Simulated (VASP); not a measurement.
Computed with PBE GGA, VASP's PBE PAW potentials (set 64) (plane waves; VASP).

VASP ran on this input.

**KPOINTS**
```
Automatic mesh
0
Gamma
9 9 1
0 0 0
```

POSCAR:
```
Mo(100) slab
1.0
  3.1640240712   0.0000000000   0.0000000000
  0.0000000000   3.1640240712   0.0000000000
  0.0000000000   0.0000000000  30.8869016472
Mo
10
Cartesian
  1.5820120356   0.0000000000   8.3243906367
  0.0000000000   1.5820120356   9.9064177391
  1.5820120356   0.0000000000  11.4884139546
  0.0000000000   1.5820120356  13.0704410569
  1.5820120356   0.0000000000  14.6524372724
  0.0000000000   1.5820120356  16.2344643748
  1.5820120356   0.0000000000  17.8164605903
  0.0000000000   1.5820120356  19.3984876926
  1.5820120356   0.0000000000  20.9804839081
  0.0000000000   1.5820120356  22.5625110105
```

INCAR:
```
# general
SYSTEM   =  Mo(100) slab
PREC     =  Normal
ENCUT    =  400
LREAL    =  F
LASPH    =  T

# electronic loop
EDIFF    =  1E-5
NELM     =  100
NELMIN   =  4
ALGO     =  Normal
LMAXMIX  =  4

# smearing
ISMEAR   =  1
SIGMA    =  0.1

# functional
GGA      =  PE

# ions
IBRION   =  2
NSW      =  50
ISIF     =  2
EDIFFG   =  -0.03

# output
LWAVE    =  T
LCHARG   =  F

# other
LDIPOL   =  T
IDIPOL   =  3
DIPOL    =  0.5 0.5 0.5
```

POTCAR, in this order: Mo_sv (PBE.64 set). Program: vasp_std.

What VASP printed:

**OSZICAR**
```
...
DAV:   2    -0.105369389283E+03   -0.23244E-01   -0.23754E-01  2816   0.235E+00    0.335E-01
DAV:   3    -0.105375282746E+03   -0.58935E-02   -0.40580E-02  3400   0.102E+00    0.449E-01
DAV:   4    -0.105370679790E+03    0.46030E-02   -0.40946E-02  3460   0.971E-01    0.266E-01
DAV:   5    -0.105368777934E+03    0.19019E-02   -0.91529E-03  3324   0.595E-01    0.146E-01
DAV:   6    -0.105368640534E+03    0.13740E-03   -0.21892E-03  3236   0.291E-01    0.642E-02
DAV:   7    -0.105368560874E+03    0.79660E-04   -0.54295E-04  3308   0.143E-01    0.266E-02
DAV:   8    -0.105368553878E+03    0.69962E-05   -0.53412E-05  2540   0.449E-02
   6 F= -.10536855E+03 E0= -.10536979E+03  d E =-.257900E-01
       N       E                     dE             d eps       ncg     rms          rms(c)
DAV:   1    -0.105368086368E+03    0.47451E-03   -0.23273E-01  2528   0.254E+00    0.961E-02
DAV:   2    -0.105368801659E+03   -0.71529E-03   -0.71738E-03  2800   0.409E-01    0.578E-02
DAV:   3    -0.105369183753E+03   -0.38209E-03   -0.20545E-03  3380   0.226E-01    0.101E-01
DAV:   4    -0.105368783465E+03    0.40029E-03   -0.15364E-03  3288   0.205E-01    0.347E-02
DAV:   5    -0.105368774993E+03    0.84720E-05   -0.19084E-04  2652   0.819E-02    0.262E-02
DAV:   6    -0.105368769556E+03    0.54368E-05   -0.62925E-05  2568   0.504E-02
   7 F= -.10536877E+03 E0= -.10536996E+03  d E =-.260057E-01
       N       E                     dE             d eps       ncg     rms          rms(c)
DAV:   1    -0.105367922462E+03    0.85253E-03   -0.79383E-01  2520   0.476E+00    0.164E-01
DAV:   2    -0.105370889111E+03   -0.29666E-02   -0.26003E-02  2728   0.796E-01    0.128E-01
DAV:   3    -0.105371726492E+03   -0.83738E-03   -0.10225E-02  3356   0.539E-01    0.191E-01
DAV:   4    -0.105370280750E+03    0.14457E-02   -0.37925E-03  3452   0.329E-01    0.379E-02
DAV:   5    -0.105370356950E+03   -0.76200E-04   -0.27244E-04  3148   0.873E-02    0.379E-02
DAV:   6    -0.105370345736E+03    0.11214E-04   -0.11033E-04  2648   0.656E-02    0.144E-02
DAV:   7    -0.105370349131E+03   -0.33951E-05   -0.25796E-05  2244   0.320E-02
   8 F= -.10537035E+03 E0= -.10537154E+03  d E =-.157957E-02
       N       E                     dE             d eps       ncg     rms          rms(c)
DAV:   1    -0.105358017362E+03    0.12328E-01   -0.45326E+00  2520   0.114E+01    0.394E-01
DAV:   2    -0.105375350085E+03   -0.17333E-01   -0.14970E-01  2744   0.192E+00    0.311E-01
DAV:   3    -0.105379965072E+03   -0.46150E-02   -0.59693E-02  3388   0.132E+00    0.472E-01
DAV:   4    -0.105371630077E+03    0.83350E-02   -0.22475E-02  3504   0.761E-01    0.902E-02
DAV:   5    -0.105371937647E+03   -0.30757E-03   -0.10284E-03  3120   0.156E-01    0.632E-02
DAV:   6    -0.105371944010E+03   -0.63623E-05   -0.21659E-04  3248   0.891E-02    0.307E-02
DAV:   7    -0.105371954385E+03   -0.10375E-04   -0.11476E-04  2648   0.596E-02    0.184E-02
DAV:   8    -0.105371947546E+03    0.68385E-05   -0.59772E-05  2436   0.422E-02
   9 F= -.10537195E+03 E0= -.10537308E+03  d E =-.317799E-02
       N       E                     dE             d eps       ncg     rms          rms(c)
DAV:   1    -0.105371886084E+03    0.68301E-04   -0.29910E-01  2528   0.294E+00    0.879E-02
DAV:   2    -0.105373005184E+03   -0.11191E-02   -0.10101E-02  2592   0.497E-01    0.843E-02
DAV:   3    -0.105373109129E+03   -0.10395E-03   -0.27834E-03  3368   0.285E-01    0.902E-02
DAV:   4    -0.105372786577E+03    0.32255E-03   -0.95450E-04  3176   0.166E-01    0.264E-02
DAV:   5    -0.105372825171E+03   -0.38594E-04   -0.93524E-05  2736   0.545E-02    0.199E-02
DAV:   6    -0.105372828851E+03   -0.36803E-05   -0.59646E-05  2544   0.469E-02
  10 F= -.10537283E+03 E0= -.10537395E+03  d E =-.881305E-03
       N       E                     dE             d eps       ncg     rms          rms(c)
DAV:   1    -0.105366141818E+03    0.66834E-02   -0.26966E+00  2520   0.883E+00    0.266E-01
DAV:   2    -0.105376066507E+03   -0.99247E-02   -0.90506E-02  2568   0.148E+00    0.237E-01
DAV:   3    -0.105377596646E+03   -0.15301E-02   -0.24327E-02  3424   0.851E-01    0.282E-01
DAV:   4    -0.105374455676E+03    0.31410E-02   -0.96502E-03  3496   0.509E-01    0.780E-02
DAV:   5    -0.105374639590E+03   -0.18391E-03   -0.75708E-04  3204   0.156E-01    0.560E-02
DAV:   6    -0.105374627735E+03    0.11854E-04   -0.38073E-04  3220   0.113E-01    0.237E-02
DAV:   7    -0.105374636087E+03   -0.83517E-05   -0.40901E-05  2440   0.369E-02
  11 F= -.10537464E+03 E0= -.10537572E+03  d E =-.268854E-02
       N       E                     dE             d eps       ncg     rms          rms(c)
DAV:   1    -0.105340156996E+03    0.34471E-01   -0.10778E+01  2520   0.177E+01    0.535E-01
DAV:   2    -0.105380303688E+03   -0.40147E-01   -0.36593E-01  2584   0.296E+00    0.475E-01
DAV:   3    -0.105386301538E+03   -0.59978E-02   -0.96735E-02  3416   0.172E+00    0.571E-01
DAV:   4    -0.105373859539E+03    0.12442E-01   -0.39124E-02  3472   0.101E+00    0.158E-01
DAV:   5    -0.105374536728E+03   -0.67719E-03   -0.34088E-03  3256   0.348E-01    0.117E-01
DAV:   6    -0.105374420650E+03    0.11608E-03   -0.21930E-03  3248   0.276E-01    0.581E-02
DAV:   7    -0.105374431821E+03   -0.11172E-04   -0.35947E-04  3196   0.113E-01    0.327E-02
DAV:   8    -0.105374415618E+03    0.16203E-04   -0.11667E-04  2600   0.659E-02    0.111E-02
DAV:   9    -0.105374413984E+03    0.16344E-05   -0.12525E-05  1860   0.246E-02
  12 F= -.10537441E+03 E0= -.10537542E+03  d E =-.246644E-02
       N       E                     dE             d eps       ncg     rms          rms(c)
DAV:   1    -0.105365422351E+03    0.89933E-02   -0.30961E+00  2520   0.946E+00    0.284E-01
DAV:   2    -0.105376367899E+03   -0.10946E-01   -0.10291E-01  2544   0.157E+00    0.232E-01
DAV:   3    -0.105378855575E+03   -0.24877E-02   -0.27279E-02  3400   0.859E-01    0.306E-01
DAV:   4    -0.105374955955E+03    0.38996E-02   -0.11431E-02  3520   0.578E-01    0.824E-02
DAV:   5    -0.105375178415E+03   -0.22246E-03   -0.69243E-04  3128   0.135E-01    0.496E-02
DAV:   6    -0.105375176514E+03    0.19009E-05   -0.28982E-04  3280   0.998E-02    0.240E-02
DAV:   7    -0.105375180136E+03   -0.36218E-05   -0.51863E-05  2524   0.515E-02
  13 F= -.10537518E+03 E0= -.10537623E+03  d E =-.323259E-02
       N       E                     dE             d eps       ncg     rms          rms(c)
DAV:   1    -0.105374671116E+03    0.50540E-03   -0.37258E-01  2520   0.312E+00    0.107E-01
DAV:   2    -0.105375951110E+03   -0.12800E-02   -0.11999E-02  2700   0.522E-01    0.945E-02
DAV:   3    -0.105376208144E+03   -0.25703E-03   -0.36081E-03  3404   0.316E-01    0.106E-01
DAV:   4    -0.105375744887E+03    0.46326E-03   -0.16754E-03  3316   0.219E-01    0.306E-02
DAV:   5    -0.105375770958E+03   -0.26071E-04   -0.20914E-04  2696   0.899E-02    0.310E-02
DAV:   6    -0.105375763536E+03    0.74215E-05   -0.11763E-04  2656   0.667E-02    0.780E-03
DAV:   7    -0.105375764211E+03   -0.67469E-06   -0.75397E-06  1736   0.165E-02
  14 F= -.10537576E+03 E0= -.10537676E+03  d E =-.584075E-03
       N       E                     dE             d eps       ncg     rms          rms(c)
DAV:   1    -0.105373543990E+03    0.22195E-02   -0.89528E-01  2520   0.484E+00    0.167E-01
DAV:   2    -0.105376779546E+03   -0.32356E-02   -0.29217E-02  2748   0.825E-01    0.158E-01
DAV:   3    -0.105377158973E+03   -0.37943E-03   -0.90764E-03  3392   0.507E-01    0.159E-01
DAV:   4    -0.105376142496E+03    0.10165E-02   -0.37692E-03  3528   0.338E-01    0.503E-02
DAV:   5    -0.105376175652E+03   -0.33156E-04   -0.60144E-04  3228   0.153E-01    0.518E-02
DAV:   6    -0.105376150457E+03    0.25195E-04   -0.28148E-04  3116   0.101E-01    0.118E-02
DAV:   7    -0.105376154708E+03   -0.42515E-05   -0.15051E-05  1992   0.185E-02
  15 F= -.10537615E+03 E0= -.10537704E+03  d E =-.974572E-03
```

### OUTCAR
```
------------------------ aborting loop because EDIFF is reached ----------------------------------------
  FORCE on cell =-STRESS in cart. coord.  units (eV):
  Direction    XX          YY          ZZ          XY          YZ          ZX
  --------------------------------------------------------------------------------------
  Total       -4.5465613     -4.5465613     -1.0890202      0.0000000      0.0000000      0.0000000
  in kB      -23.5580711    -23.5580711     -5.6427736      0.0000000      0.0000000      0.0000000
  external PRESSURE =     -17.5863053 kB  Pullay stress =       0.0000000 kB
  volume of cell :      309.21
      direct lattice vectors                 reciprocal lattice vectors
     3.164024071  0.000000000  0.000000000     0.316053221  0.000000000  0.000000000
     0.000000000  3.164024071  0.000000000     0.000000000  0.316053221  0.000000000
     0.000000000  0.000000000 30.886901647     0.000000000  0.000000000  0.032376184
 POSITION                                       TOTAL-FORCE (eV/Angst)
 -----------------------------------------------------------------------------------
      1.58201      0.00000      8.48194        -0.000000      0.000000      0.002131
      0.00000      1.58201      9.85705        -0.000000      0.000000      0.004710
      1.58201      0.00000     11.51886         0.000000      0.000000      0.000146
      0.00000      1.58201     13.04642        -0.000000     -0.000000     -0.013742
      1.58201      0.00000     14.67866         0.000000      0.000000      0.002285
      0.00000      1.58201     16.20825        -0.000000     -0.000000     -0.002285
      1.58201      0.00000     17.84049        -0.000000      0.000000      0.013742
      0.00000      1.58201     19.36804        -0.000000      0.000000     -0.000146
      1.58201      0.00000     21.02985        -0.000000      0.000000     -0.004710
      0.00000      1.58201     22.40497         0.000000     -0.000000     -0.002131
 -----------------------------------------------------------------------------------
    total drift:                                0.000000      0.000000      0.000000
  FREE ENERGIE OF THE ION-ELECTRON SYSTEM (eV)
  ---------------------------------------------------
  free  energy   TOTEN  =      -105.3761547083 eV

  energy  without entropy=     -105.3788077501  energy(sigma->0) =     -105.37703906

 reached required accuracy - stopping structural energy minimisation
```
(Selected blocks of OUTCAR.)

### CONTCAR
```
Mo(100) slab
   1.00000000000000
     3.1640240712000001    0.0000000000000000    0.0000000000000000
     0.0000000000000000    3.1640240712000001    0.0000000000000000
     0.0000000000000000    0.0000000000000000   30.8869016471999984
  Mo
    10
Direct
     0.5000000000000000    0.0000000000000000    0.2746127004642962
     0.0000000000000000    0.5000000000000000    0.3191338222311382
     0.5000000000000000    0.0000000000000000    0.3729366765494693
     0.0000000000000000    0.5000000000000000    0.4223931711279417
     0.5000000000000000    0.0000000000000000    0.4752388814357815
     0.0000000000000000    0.5000000000000000    0.5247611185642186
     0.5000000000000000    0.0000000000000000    0.5776068288720653
     0.0000000000000000    0.5000000000000000    0.6270633234505306
     0.5000000000000000    0.0000000000000000    0.6808661777688617
     0.0000000000000000    0.5000000000000000    0.7253872995357038
```

The cell is a thin slab with vacuum, built from Mo (bcc): (100) face.
